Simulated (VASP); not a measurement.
# Lu4Pt (Pm-3m) in VASP: a series of runs, part 2 of 2

VASP 6.6.1.

### Step 3. Single point, PBE (species swapped into the Mn4N type (Pm-3m, No. 221))

INCAR

```
  ALGO = Normal
  EDIFF = 1E-7
  ENCUT = 520
  GGA = PE
  ISIF = 2
  ISMEAR = 0
  LASPH = True
  LCHARG = True
  LELF = True
  LREAL = False
  LVHAR = True
  LWAVE = False
  NBANDS = 63
  NELM = 100
  PREC = Accurate
  SIGMA = 0.1
```

KPOINTS

```
k-points
0
Gamma
  4 4 4
```

POSCAR

```
Lu4Pt
1.0
    4.8293667800      0.0000000000      0.0000000000
    0.0000000000      4.8293667800      0.0000000000
    0.0000000000      0.0000000000      4.8293667800
Lu Pt
4 1
Direct
    0.0000000000      0.0000000000      0.0000000000
    0.5000000000      0.5000000000      0.0000000000
    0.5000000000      0.0000000000      0.5000000000
    0.0000000000      0.5000000000      0.5000000000
    0.5000000000      0.5000000000      0.5000000000
```

Potentials or basis: VASP PAW PBE potentials, release 64 (Lu, Pt).

The run is started by

```bash
> cat potpaw_PBE.64/Lu/POTCAR potpaw_PBE.64/Pt/POTCAR > POTCAR
> mpirun -np 1 vasp_std > vasp.out
```

OUTCAR:

```text
EDIFF = 1E-7
   ENCUT = 520
   GGA = PE
   ISIF = 2
   ISMEAR = 0
   LASPH = True
   LREAL = False
   NELM = 100
   PREC = Accurate

 ion  position               nearest neighbor table
   1  0.000  0.000  0.000-   2 3.41   3 3.41   4 3.41   3 3.41   4 3.41   2 3.41   4 3.41   4 3.41
                             2 3.41   3 3.41   3 3.41   2 3.41
   2  0.500  0.500  0.000-   5 2.41   5 2.41   4 3.41   1 3.41   3 3.41   4 3.41   3 3.41   1 3.41
                             3 3.41   3 3.41   1 3.41   4 3.41   4 3.41   1 3.41
   3  0.500  0.000  0.500-   5 2.41   5 2.41   4 3.41   1 3.41   1 3.41   2 3.41   2 3.41   4 3.41
                             2 3.41   2 3.41   1 3.41   4 3.41   1 3.41   4 3.41
   4  0.000  0.500  0.500-   5 2.41   5 2.41   3 3.41   1 3.41   1 3.41   2 3.41   1 3.41   3 3.41
                             1 3.41   2 3.41   3 3.41   2 3.41   2 3.41   3 3.41
   5  0.500  0.500  0.500-   2 2.41   3 2.41   4 2.41   2 2.41   3 2.41   4 2.41

  LATTYP: Found a simple cubic cell.
 ALAT       =     4.8293667800

  Lattice vectors:

 A1 = (   4.8293667800,   0.0000000000,   0.0000000000)
 A2 = (   0.0000000000,   4.8293667800,   0.0000000000)
 A3 = (   0.0000000000,   0.0000000000,   4.8293667800)

Analysis of symmetry for initial positions (statically):
=====================================================================
 Subroutine PRICEL returns:
 Original cell was already a primitive cell.

 Routine SETGRP: Setting up the symmetry group for a
 simple cubic supercell.

 Subroutine GETGRP returns: Found 48 space group operations
 (whereof 48 operations were pure point group operations)
 out of a pool of 48 trial point group operations.

The static configuration has the point symmetry O_h .

Analysis of symmetry for dynamics (positions and initial velocities):
=====================================================================
 Subroutine PRICEL returns:
 Original cell was already a primitive cell.

 Routine SETGRP: Setting up the symmetry group for a
 simple cubic supercell.

[... 117 lines left out ...]
  Fermi-wavevector in a.u.,A,eV,Ry     =   1.624235  3.069359 35.894065  2.638139
  Thomas-Fermi vector in A             =   2.717555
   LORBIT       =      0    0 simple, 1 ext, 2 COOP (PROOUT), +10 PAW based schemes
   GGA     = PE    functional components
   LHFCALC =     F    Hartree Fock is set to
   AEXX    =    0.0000 exact exchange contribution
   IVDW    =     0    specifies the selected vdW correction
   LEPSILON=     F    determine dielectric tensor
   LRPA    =     F    only Hartree local field effects (RPA)
 non-spin polarized calculation
 Gauss-broadening in eV      SIGMA  =   0.10
  energy-cutoff  :      520.00
  volume of cell :      112.63
 maximum number of plane-waves:      3060
 NGX is ok and might be reduce to    36
   NGX = 17   NGY = 17   NGZ = 17

 number of electron     110.0000071 magnetization

 Free energy of the ion-electron system (eV)
  ---------------------------------------------------
  ext. energy  EPLUGINS =         0.00000000
  ---------------------------------------------------
  free energy    TOTEN  =       -21.94133850 eV

  energy without entropy =      -21.92353882  energy(sigma->0) =      -21.93243866

 E-fermi :   4.4728     XC(G=0): -11.6757

 val. band max:        4.3425241111   @ k =   0.2500   0.2500   0.0000
 cond. band min:       4.5294169523   @ k =   0.2500   0.0000   0.0000
 fundamental gap:      0.1868928412
 Fermi energy:         4.4728493966

 k-point     1 :       0.0000    0.0000    0.0000
  band No.  band energies     occupation
      1     -52.0330      2.00000
      2     -51.5733      2.00000
      3     -51.5393      2.00000
      4     -51.5393      2.00000
      5     -22.8068      2.00000
      6     -22.8068      2.00000
[... 649 lines left out ...]
     62       5.9742      0.00000
     63       5.9742      0.00000

------------------------ aborting loop because EDIFF is reached ----------------------------------------

  FORCE on cell =-STRESS in cart. coord.  units (eV):
  Direction    XX          YY          ZZ          XY          YZ          ZX
  --------------------------------------------------------------------------------------
  -------------------------------------------------------------------------------------
  Total       25.2914855     25.2914855     25.2914855     -0.0000000      0.0000000     -0.0000000
  in kB      359.7612220    359.7612220    359.7612220     -0.0000000      0.0000000     -0.0000000
  external PRESSURE =     359.7612220 kB  Pullay stress =       0.0000000 kB

 VOLUME and BASIS-vectors are now :
 -----------------------------------------------------------------------------
  energy-cutoff  :      520.00
  volume of cell :      112.63
      direct lattice vectors                 reciprocal lattice vectors
     4.829366780  0.000000000  0.000000000     0.207066484  0.000000000  0.000000000
     0.000000000  4.829366780  0.000000000     0.000000000  0.207066484  0.000000000
     0.000000000  0.000000000  4.829366780     0.000000000  0.000000000  0.207066484

 POSITION                                       TOTAL-FORCE (eV/Angst)
 -----------------------------------------------------------------------------------
      0.00000      0.00000      0.00000         0.000000      0.000000      0.000000
      2.41468      2.41468      0.00000         0.000000      0.000000      0.000000
      2.41468      0.00000      2.41468         0.000000      0.000000      0.000000
      0.00000      2.41468      2.41468         0.000000      0.000000      0.000000
      2.41468      2.41468      2.41468         0.000000      0.000000      0.000000
 -----------------------------------------------------------------------------------
    total drift:                                0.000000      0.000000      0.000000

  FREE ENERGIE OF THE ION-ELECTRON SYSTEM (eV)
  ---------------------------------------------------
  free  energy   TOTEN  =       -21.9413385025 eV

  energy  without entropy=      -21.9235388225  energy(sigma->0) =      -21.93243866
```

Run time: 50 s. Hardware: 1 thread of Intel Xeon 6975P-C (Granite Rapids), shared host; peak memory 0.24 GiB.

What came out:

| Item | Value |
| --- | --- |
| Free energy | -21.9413 eV |
| Pressure | 36.0 GPa |
| Band gap on the k mesh | none (metal or under the smearing width) |

Levels at points of the mesh, in eV from the Fermi level:
```
           k point  band 50  band 51  band 52  band 53  band 54  band 55  band 56  band 57  band 58  band 59
(0.00, 0.00, 0.00)    -4.77    -4.04    -2.28    -2.28     0.20     0.20     0.20     1.36     1.36     1.36
(0.50, 0.00, 0.00)    -4.40    -3.68    -1.79    -1.10    -0.46    -0.46     0.07     1.01     1.25     1.25
(0.50, 0.50, 0.00)    -3.31    -3.03    -3.03    -2.03    -0.62     0.13     0.20     0.21     0.21     0.56
(0.50, 0.50, 0.50)    -3.46    -3.40    -3.40    -2.95    -2.11     0.68     0.68     0.68     1.22     1.22
```

Caveat: the pressure on the cell as given is tens of GPa. Spin-orbit coupling is left out, which matters for the levels of Lu, Pt.
